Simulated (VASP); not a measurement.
Data:

```
SnO
1.0
    3.79200     0.00000     0.00000
    0.00000     3.79200     0.00000
    0.00000     0.00000    16.22535
Sn O
2 2
Direct
  0.50000   0.00000   0.56858
  0.00000   0.50000   0.43142
  0.00000   0.00000   0.50000
  0.50000   0.50000   0.50000
```

The numbers are results of PBE GGA, VASP's PBE PAW potentials (set 64) (plane waves; VASP 6.6.1), not measurements. Run with 320 eV cut-off, 2×2×1 Γ-centred mesh, Gaussian smearing of 0.20 eV, potentials Sn_d O.

The cell holds a wide vacuum, so values per volume refer to the whole cell.

**Question.** The ions are relaxed. Predict the relaxed structure.

**Answer.** 
```
SnO
1.0
    3.79200     0.00000     0.00000
    0.00000     3.79200     0.00000
    0.00000     0.00000    16.22535
Sn O
2 2
Direct
  0.50000   0.00000   0.57377
  0.00000   0.50000   0.42623
  0.00000   0.00000   0.50000
  0.50000   0.50000   0.50000
```

**Question.** How much energy does the relaxation gain?

**Answer.** The energy (σ→0) changes by -33.4 meV/atom, in 3 ionic steps.

The cell is a sheet with vacuum, built from a generated structure.
